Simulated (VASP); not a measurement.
# LaAsRuO: convergence with the SCF threshold and speed settings, part 3 of 4

A convergence test on LaAsRuO: the SCF threshold and speed settings. The series runs use PBE. The start is a computed cell from the Materials Project.

VASP 6.6.1; PBE, no spin polarisation; plane waves and PAW (La, As, Ru_pv, O).

Still holding for the runs below: This run has no spin polarisation, although Ru can carry a moment. The k-mesh is coarse for a metal.

So far. Step 11 (Speed settings: KPAR = 1, NCORE = 8): Against the first of the series the energy stays within 0.01 meV an atom and the pressure within 0.01 GPa, after 16 cycles in 28 s.

## (12) Speed settings: KPAR = 2, NCORE = 1

Input file INCAR:

```
SYSTEM = LaAsRuO
PREC = Accurate
ENCUT = 520
EDIFF = 1E-06
NELM = 100
ISMEAR = -1
SIGMA = 0.05
LREAL = .FALSE.
ALGO = Normal
GGA = PE
NBANDS = 44
LASPH = .TRUE.
LORBIT = 11
LWAVE = .FALSE.
LCHARG = .FALSE.
KPAR = 2
NCORE = 1
ISIF = 2
```

Input file POSCAR:

```
LaAsRuO
1.0
    4.1875720000      0.0000000000      0.0000000000
    0.0000000000      4.1875720000      0.0000000000
    0.0000000000      0.0000000000      9.1158540000
La As Ru O
2 2 2 2
Direct
    0.0000000000      0.5000000000      0.7898370000
    0.5000000000      0.0000000000      0.2101630000
    0.0000000000      0.5000000000      0.4451850000
    0.5000000000      0.0000000000      0.5548150000
    0.0000000000      0.0000000000      0.0000000000
    0.5000000000      0.5000000000      0.0000000000
    0.0000000000      0.0000000000      0.5000000000
    0.5000000000      0.5000000000      0.5000000000
```

Input file KPOINTS:

```
Automatic mesh
0
Gamma
6 6 3
0 0 0
```

PAW data sets: La, As, Ru_pv and O (PBE family, release 64).

Run with:

```console
> mpirun -np 8 vasp_std
```

Log:

```text
[banner, memory and clock lines left out]
running    8 mpi-ranks, on    1 nodes
[...]
[... a notice as in an earlier step ...]

 LDA part: xc-table for (Slater+PW92), standard interpolation
 POSCAR, INCAR and KPOINTS ok, starting setup
[...]
entering main loop
       N       E                     dE             d eps       ncg     rms          rms(c)
DAV:   1     0.978268513779E+03    0.97827E+03   -0.30933E+04  1904   0.230E+03
[... 1 cycle as in an earlier step ...]
DAV:   3    -0.130267608049E+02   -0.16447E+03   -0.15903E+03  2640   0.235E+02
DAV:   4    -0.486733698740E+02   -0.35647E+02   -0.34051E+02  3244   0.739E+01
DAV:   5    -0.532247388555E+02   -0.45514E+01   -0.44659E+01  3360   0.276E+01    0.131E+01
DAV:   6    -0.508637517684E+02    0.23610E+01   -0.83585E+01  2648   0.209E+01    0.126E+01
[... 1 cycle as in an earlier step ...]
DAV:   8    -0.488628659107E+02    0.75467E+00   -0.73623E+00  3264   0.115E+01    0.302E+00
DAV:   9    -0.488571018552E+02    0.57641E-02   -0.89653E-01  3096   0.432E+00    0.120E+00
DAV:  10    -0.488382000118E+02    0.18902E-01   -0.15998E-01  3112   0.243E+00    0.444E-01
DAV:  11    -0.488375616178E+02    0.63839E-03   -0.33559E-02  3088   0.754E-01    0.263E-01
DAV:  12    -0.488379668036E+02   -0.40519E-03   -0.45364E-03  3216   0.424E-01    0.637E-02
DAV:  13    -0.488380306293E+02   -0.63826E-04   -0.54255E-04  3168   0.113E-01    0.352E-02
DAV:  14    -0.488380434864E+02   -0.12857E-04   -0.85413E-05  3112   0.564E-02    0.122E-02
DAV:  15    -0.488380436612E+02   -0.17475E-06   -0.27166E-05  3352   0.249E-02    0.427E-03
DAV:  16    -0.488380433909E+02    0.27021E-06   -0.21936E-06  1712   0.987E-03
   1 F= -.48838043E+02 E0= -.48814341E+02  d E =-.474044E-01
```

The job ended after 31 s (8 MPI ranks of Intel Xeon Platinum 8259CL at 2.50GHz (Skylake/Cascade Lake), shared host; peak memory 1.8 GiB).

Parts of OUTCAR (step 12):

```text
  Total        0.1014166      0.1014166     -0.0664125      0.0000000     -0.0000000      0.0000000
  in kB        1.0164771      1.0164771     -0.6656386      0.0000000     -0.0000000      0.0000000
  external PRESSURE =       0.4557719 kB  Pullay stress =       0.0000000 kB

 POSITION                                       TOTAL-FORCE (eV/Angst)
 -----------------------------------------------------------------------------------
      0.00000      2.09379      7.20004         0.000000     -0.000000      0.135640
      2.09379      0.00000      1.91582         0.000000      0.000000     -0.135640
      0.00000      2.09379      4.05824         0.000000      0.000000     -0.239020
      2.09379      0.00000      5.05761         0.000000     -0.000000      0.239020
      0.00000      0.00000      0.00000         0.000000     -0.000000      0.000000
      2.09379      2.09379      0.00000         0.000000      0.000000      0.000000
      0.00000      0.00000      4.55793         0.000000      0.000000      0.000000
      2.09379      2.09379      4.55793         0.000000     -0.000000      0.000000
 -----------------------------------------------------------------------------------
    total drift:                                0.000000     -0.000000     -0.000000

  FREE ENERGIE OF THE ION-ELECTRON SYSTEM (eV)
  ---------------------------------------------------
  free  energy   TOTEN  =       -48.8380433909 eV

  energy  without entropy=      -48.7906390041  energy(sigma->0) =      -48.81434120

[... 2 parts as in an earlier step ...]

[... 1 further part left out ...]
[key lines of the parts left out:]
E-fermi :   7.3241
```

Against the first of the series the energy stays within 0.01 meV an atom and the pressure within 0.01 GPa, after 16 cycles in 31 s.

## (13) Speed settings: KPAR = 2, NCORE = 4

INCAR: that of step 12 with these lines changed.

```diff
@@ -16,3 +16,3 @@
 KPAR = 2
-NCORE = 1
+NCORE = 4
 ISIF = 2
```

POSCAR is that of step 12.

KPOINTS is that of step 12.

Run with:

```console
> mpirun -np 8 vasp_std
```

Log:

```text
[banner, memory and clock lines left out]
running    8 mpi-ranks, on    1 nodes
[...]
LDA part: xc-table for (Slater+PW92), standard interpolation
 POSCAR, INCAR and KPOINTS ok, starting setup
[...]
entering main loop
       N       E                     dE             d eps       ncg     rms          rms(c)
[... 1 cycle as in an earlier step ...]
DAV:   2     0.151443481230E+03   -0.82683E+03   -0.80190E+03  2076   0.493E+02
DAV:   3    -0.130267608047E+02   -0.16447E+03   -0.15903E+03  2640   0.235E+02
DAV:   4    -0.486733698729E+02   -0.35647E+02   -0.34051E+02  3244   0.739E+01
DAV:   5    -0.532247388556E+02   -0.45514E+01   -0.44659E+01  3360   0.276E+01    0.131E+01
DAV:   6    -0.508637517673E+02    0.23610E+01   -0.83585E+01  2648   0.209E+01    0.126E+01
[... 3 cycles as in an earlier step ...]
DAV:  10    -0.488382000107E+02    0.18902E-01   -0.15998E-01  3112   0.243E+00    0.444E-01
DAV:  11    -0.488375616175E+02    0.63839E-03   -0.33559E-02  3088   0.754E-01    0.263E-01
DAV:  12    -0.488379668043E+02   -0.40519E-03   -0.45364E-03  3216   0.424E-01    0.637E-02
DAV:  13    -0.488380306291E+02   -0.63825E-04   -0.54255E-04  3168   0.113E-01    0.352E-02
DAV:  14    -0.488380434866E+02   -0.12858E-04   -0.85413E-05  3112   0.564E-02    0.122E-02
DAV:  15    -0.488380436607E+02   -0.17406E-06   -0.27166E-05  3352   0.249E-02    0.427E-03
DAV:  16    -0.488380433914E+02    0.26933E-06   -0.21936E-06  1712   0.987E-03
   1 F= -.48838043E+02 E0= -.48814341E+02  d E =-.474044E-01
```

Elapsed: 27 s, on 8 MPI ranks; peak memory 1.5 GiB; 3.3 min of CPU time.

From OUTCAR (step 13):

```text
  Total        0.1014166      0.1014166     -0.0664125      0.0000000      0.0000000      0.0000000
  in kB        1.0164773      1.0164773     -0.6656385      0.0000000      0.0000000      0.0000000
  external PRESSURE =       0.4557721 kB  Pullay stress =       0.0000000 kB

 POSITION                                       TOTAL-FORCE (eV/Angst)
 -----------------------------------------------------------------------------------
      0.00000      2.09379      7.20004         0.000000      0.000000      0.135640
      2.09379      0.00000      1.91582         0.000000     -0.000000     -0.135640
      0.00000      2.09379      4.05824         0.000000      0.000000     -0.239020
      2.09379      0.00000      5.05761         0.000000     -0.000000      0.239020
      0.00000      0.00000      0.00000         0.000000      0.000000     -0.000000
      2.09379      2.09379      0.00000         0.000000     -0.000000     -0.000000
      0.00000      0.00000      4.55793         0.000000     -0.000000     -0.000000
      2.09379      2.09379      4.55793         0.000000      0.000000     -0.000000
 -----------------------------------------------------------------------------------
    total drift:                                0.000000     -0.000000     -0.000000

  FREE ENERGIE OF THE ION-ELECTRON SYSTEM (eV)
  ---------------------------------------------------
  free  energy   TOTEN  =       -48.8380433914 eV

  energy  without entropy=      -48.7906390045  energy(sigma->0) =      -48.81434120

[... 2 parts as in an earlier step ...]

[... 1 further part left out ...]
[key lines of the parts left out:]
E-fermi :   7.3241
```

Against the first of the series the energy stays within 0.01 meV an atom and the pressure within 0.01 GPa, after 16 cycles in 27 s.

## (14) Speed settings: KPAR = 8, NCORE = 1

INCAR: that of step 13 with these lines changed.

```diff
@@ -15,4 +15,4 @@
 LCHARG = .FALSE.
-KPAR = 2
-NCORE = 4
+KPAR = 8
+NCORE = 1
 ISIF = 2
```

POSCAR is that of step 13.

KPOINTS is that of step 13.

Run with:

```console
> mpirun -np 8 vasp_std
```

Log:

```text
[... set-up lines as in an earlier step ...]
 entering main loop
       N       E                     dE             d eps       ncg     rms          rms(c)
[... 16 cycles as in an earlier step ...]
   1 F= -.48838043E+02 E0= -.48814341E+02  d E =-.474044E-01
```

Elapsed: 36 s, on 8 MPI ranks; peak memory 3 GiB.

From OUTCAR (step 14):

```text
[... 6 parts as in an earlier step ...]

[... 1 further part left out ...]
[key lines of the parts left out:]
E-fermi :   7.3241
```

Against the first of the series the energy stays within 0.01 meV an atom and the pressure within 0.01 GPa, after 16 cycles in 36 s.

## (15) Speed settings: LREAL = Auto

INCAR: that of step 14 with these lines changed.

```diff
@@ -7,3 +7,3 @@
 SIGMA = 0.05
-LREAL = .FALSE.
+LREAL = Auto
 ALGO = Normal
@@ -16,3 +16,2 @@
 KPAR = 8
-NCORE = 1
 ISIF = 2
```

POSCAR is that of step 14.

KPOINTS is that of step 14.

Run with:

```console
> mpirun -np 8 vasp_std
```

Log:

```text
[banner, memory and clock lines left out]
running    8 mpi-ranks, on    1 nodes
[...]
[... a notice as in an earlier step ...]

|                                                                             |
|               ----> ADVICE to this user running VASP <----                  |
|                                                                             |
|     You have a (more or less) 'small supercell' and for smaller cells       |
|     it is recommended to use the reciprocal-space projection scheme!        |
|     The real-space optimization is not efficient for small cells and it     |
|     is also less accurate ...                                               |
|     Therefore, set LREAL=.FALSE. in the INCAR file.                         |
|                                                                             |

 LDA part: xc-table for (Slater+PW92), standard interpolation
 POSCAR, INCAR and KPOINTS ok, starting setup
[...]
entering main loop
       N       E                     dE             d eps       ncg     rms          rms(c)
DAV:   1     0.978272759872E+03    0.97827E+03   -0.30933E+04  1904   0.230E+03
DAV:   2     0.151441919912E+03   -0.82683E+03   -0.80190E+03  2076   0.493E+02
DAV:   3    -0.130286639002E+02   -0.16447E+03   -0.15903E+03  2640   0.234E+02
DAV:   4    -0.486725178024E+02   -0.35644E+02   -0.34049E+02  3244   0.739E+01
[...]
DAV:  14    -0.488402174351E+02   -0.13151E-04   -0.78777E-05  3168   0.529E-02    0.126E-02
DAV:  15    -0.488402178097E+02   -0.37457E-06   -0.25556E-05  3312   0.249E-02    0.430E-03
DAV:  16    -0.488402174246E+02    0.38512E-06   -0.24940E-06  1752   0.106E-02
   1 F= -.48840217E+02 E0= -.48816515E+02  d E =-.474039E-01
```

Run time: 48 s. Hardware: 8 MPI ranks; peak memory 2.7 GiB.

From OUTCAR (step 15):

```text
  Total        0.0984488      0.0984488     -0.0921437      0.0000000     -0.0000000      0.0000000
  in kB        0.9867314      0.9867314     -0.9235374      0.0000000     -0.0000000      0.0000000
  external PRESSURE =       0.3499751 kB  Pullay stress =       0.0000000 kB

 POSITION                                       TOTAL-FORCE (eV/Angst)
 -----------------------------------------------------------------------------------
      0.00000      2.09379      7.20004         0.000000     -0.000000      0.136400
      2.09379      0.00000      1.91582        -0.000000     -0.000000     -0.136400
      0.00000      2.09379      4.05824        -0.000000      0.000000     -0.226447
      2.09379      0.00000      5.05761        -0.000000     -0.000000      0.226447
      0.00000      0.00000      0.00000        -0.000000      0.000000     -0.000000
      2.09379      2.09379      0.00000         0.000000     -0.000000     -0.000000
      0.00000      0.00000      4.55793        -0.000000      0.000000     -0.000000
      2.09379      2.09379      4.55793        -0.000000     -0.000000     -0.000000
 -----------------------------------------------------------------------------------
    total drift:                                0.000000     -0.000000     -0.000000

  FREE ENERGIE OF THE ION-ELECTRON SYSTEM (eV)
  ---------------------------------------------------
  free  energy   TOTEN  =       -48.8402174246 eV

  energy  without entropy=      -48.7928135314  energy(sigma->0) =      -48.81651548

[... 2 parts as in an earlier step ...]

[... 1 further part left out ...]
[key lines of the parts left out:]
E-fermi :   7.3241
```

Against the first of the series the energy moves by -0.27 meV an atom and the pressure by -0.01 GPa, after 16 cycles in 48 s.

## (16) Speed settings: NSIM = 1

INCAR: that of step 15 with these lines changed.

```diff
@@ -7,3 +7,3 @@
 SIGMA = 0.05
-LREAL = Auto
+LREAL = .FALSE.
 ALGO = Normal
@@ -17 +17,2 @@
 ISIF = 2
+NSIM = 1
```

POSCAR is that of step 15.

KPOINTS is that of step 15.

Run with:

```console
> mpirun -np 8 vasp_std
```

Log:

```text
[... set-up lines as in an earlier step ...]
 entering main loop
       N       E                     dE             d eps       ncg     rms          rms(c)
DAV:   1     0.120949493465E+04    0.12095E+04   -0.27155E+04  1980   0.230E+03
DAV:   2     0.313726156973E+03   -0.89577E+03   -0.84745E+03  2046   0.637E+02
DAV:   3     0.595735218443E+02   -0.25415E+03   -0.23542E+03  1940   0.309E+02
DAV:   4    -0.270304575348E+02   -0.86604E+02   -0.80062E+02  2924   0.140E+02
[...]
DAV:  15    -0.488380404884E+02   -0.12846E-04   -0.17159E-04  3048   0.986E-02    0.146E-02
DAV:  16    -0.488380425441E+02   -0.20557E-05   -0.29274E-05  2832   0.506E-02    0.544E-03
DAV:  17    -0.488380426918E+02   -0.14765E-06   -0.37118E-06  1446   0.215E-02
   1 F= -.48838043E+02 E0= -.48814342E+02  d E =-.474024E-01
```

Wall time 39 s (8 MPI ranks); peak memory 3 GiB.

From OUTCAR (step 16):

```text
  Total        0.0999645      0.0999645     -0.0726676      0.0000000      0.0000000      0.0000000
  in kB        1.0019233      1.0019233     -0.7283323      0.0000000      0.0000000      0.0000000
  external PRESSURE =       0.4251714 kB  Pullay stress =       0.0000000 kB

 POSITION                                       TOTAL-FORCE (eV/Angst)
 -----------------------------------------------------------------------------------
      0.00000      2.09379      7.20004         0.000000     -0.000000      0.138200
      2.09379      0.00000      1.91582        -0.000000     -0.000000     -0.138200
      0.00000      2.09379      4.05824         0.000000     -0.000000     -0.239295
      2.09379      0.00000      5.05761         0.000000     -0.000000      0.239295
      0.00000      0.00000      0.00000         0.000000     -0.000000      0.000000
      2.09379      2.09379      0.00000         0.000000      0.000000      0.000000
      0.00000      0.00000      4.55793         0.000000      0.000000      0.000000
      2.09379      2.09379      4.55793         0.000000     -0.000000      0.000000
 -----------------------------------------------------------------------------------
    total drift:                                0.000000     -0.000000     -0.000000

  FREE ENERGIE OF THE ION-ELECTRON SYSTEM (eV)
  ---------------------------------------------------
  free  energy   TOTEN  =       -48.8380426918 eV

  energy  without entropy=      -48.7906403101  energy(sigma->0) =      -48.81434150

[... 2 parts as in an earlier step ...]

[... 1 further part left out ...]
[key lines of the parts left out:]
E-fermi :   7.3241
```

Against the first of the series the energy stays within 0.01 meV an atom and the pressure within 0.01 GPa, after 17 cycles in 39 s.

## (17) Speed settings: NSIM = 8

INCAR: that of step 16 with these lines changed.

```diff
@@ -17,2 +17,2 @@
 ISIF = 2
-NSIM = 1
+NSIM = 8
```

POSCAR is that of step 16.

KPOINTS is that of step 16.

Run with:

```console
> mpirun -np 8 vasp_std
```

Log:

```text
[... set-up lines as in an earlier step ...]
 entering main loop
       N       E                     dE             d eps       ncg     rms          rms(c)
DAV:   1     0.820716365040E+03    0.82072E+03   -0.32915E+04  1792   0.230E+03
DAV:   2     0.821467267901E+02   -0.73857E+03   -0.72163E+03  2092   0.434E+02
DAV:   3    -0.388426504755E+02   -0.12099E+03   -0.11800E+03  3048   0.195E+02
DAV:   4    -0.526499297269E+02   -0.13807E+02   -0.13240E+02  3280   0.497E+01
[...]
DAV:  14    -0.488380450533E+02   -0.17739E-04   -0.10666E-04  2776   0.682E-02    0.942E-03
DAV:  15    -0.488380434123E+02    0.16410E-05   -0.22075E-05  3216   0.206E-02    0.621E-03
DAV:  16    -0.488380434660E+02   -0.53686E-07   -0.15262E-06  1960   0.703E-03
   1 F= -.48838043E+02 E0= -.48814341E+02  d E =-.474052E-01
```

It took 36 s on 8 MPI ranks; peak memory 3.1 GiB.

OUTCAR, selected parts (step 17):

```text
  Total        0.1002752      0.1002752     -0.0690823      0.0000000      0.0000000      0.0000000
  in kB        1.0050372      1.0050372     -0.6923978      0.0000000      0.0000000      0.0000000
  external PRESSURE =       0.4392255 kB  Pullay stress =       0.0000000 kB

 POSITION                                       TOTAL-FORCE (eV/Angst)
 -----------------------------------------------------------------------------------
      0.00000      2.09379      7.20004        -0.000000      0.000000      0.136009
      2.09379      0.00000      1.91582         0.000000     -0.000000     -0.136009
      0.00000      2.09379      4.05824        -0.000000      0.000000     -0.239102
      2.09379      0.00000      5.05761        -0.000000     -0.000000      0.239102
      0.00000      0.00000      0.00000        -0.000000      0.000000      0.000000
      2.09379      2.09379      0.00000         0.000000     -0.000000      0.000000
      0.00000      0.00000      4.55793        -0.000000     -0.000000      0.000000
      2.09379      2.09379      4.55793        -0.000000      0.000000      0.000000
 -----------------------------------------------------------------------------------
    total drift:                                0.000000     -0.000000     -0.000000

  FREE ENERGIE OF THE ION-ELECTRON SYSTEM (eV)
  ---------------------------------------------------
  free  energy   TOTEN  =       -48.8380434660 eV

  energy  without entropy=      -48.7906382917  energy(sigma->0) =      -48.81434088

[... 2 parts as in an earlier step ...]

[... 1 further part left out ...]
[key lines of the parts left out:]
E-fermi :   7.3241
```

Against the first of the series the energy stays within 0.01 meV an atom and the pressure within 0.01 GPa, after 16 cycles in 36 s.

(Continued in part 4 of 4.)

[Lines on the potential files, build, host, timing and source positions are cut from VASP's logs without a mark.]

[Logs are printed without paths, hosts, clocks, repeated set-up lines and the standing remarks that a program may print on its own settings, such as how far it seeks lower states.]

[Hosts, paths, dates, database ids (printed as entryN), source tags and the programs' standing remarks are cut or masked in the printed files.]

[A measured line is paired with the nearest computed mode of its activity, which favours agreement.]

[In band tables of VASP the shares of atoms and orbitals are scaled to a sum of 1 inside the atoms' spheres.]
